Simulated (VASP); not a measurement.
```xyz
7
Lattice="2.5933 0.0000 0.0000 -0.8644 2.4449 0.0000 0.0000 0.0000 29.6456" Properties=species:S:1:pos:R:3 pbc="T T T"
V      0.8644     1.2225     8.4706
V      0.0000     0.0000    10.5880
V      0.8644     1.2225    12.7054
V      0.0000     0.0000    14.8228
V      0.8644     1.2225    16.9402
V      0.0000     0.0000    19.0575
V      0.8644     1.2225    21.1749
```

Computed with PBE GGA, VASP's PBE PAW potentials (set 64) (plane waves; VASP). Run with PREC = Normal, EDIFF = 1E-5, 400 eV cut-off, 11×11×1 Γ-centred mesh, first-order Methfessel-Paxton smearing of 0.10 eV, potentials V_sv.

**Question.** The ions are relaxed. Predict the relaxed structure.

**Answer.** 
```xyz
7
Lattice="2.5933 0.0000 0.0000 -0.8644 2.4449 0.0000 0.0000 0.0000 29.6456" Properties=species:S:1:pos:R:3 pbc="T T T"
V      0.8644     1.2225     8.5631
V      2.5933     0.0000    10.5569
V      0.8644     1.2225    12.6881
V      0.0000     0.0000    14.8228
V      0.8644     1.2225    16.9575
V      0.0000     0.0000    19.0887
V      0.8644     1.2225    21.0825
```

**Question.** How much energy does the relaxation gain?

**Answer.** The energy (σ→0) changes by -7.7 meV/atom, in 8 ionic steps.

| step | E(σ→0) (eV) | max force (eV/Å) | pressure (GPa) | volume (Å³) |
|---|---|---|---|---|
| 1 | -60.9890 | 0.395 | -2.85 | 187.96 |
| 2 | -61.0139 | 0.317 | -2.63 | 187.96 |
| 3 | -61.0405 | 0.056 | -2.00 | 187.96 |
| 4 | -61.0406 | 0.063 | -1.95 | 187.96 |
| 5 | -61.0414 | 0.046 | -1.91 | 187.96 |
| 6 | -61.0423 | 0.041 | -1.81 | 187.96 |
| 7 | -61.0426 | 0.039 | -1.76 | 187.96 |
| 8 | -61.0432 | 0.029 | -1.59 | 187.96 |

The cell is a thin slab with vacuum, built from V (bcc): (110) face. The run is not spin-polarised, so no magnetic state was tried.
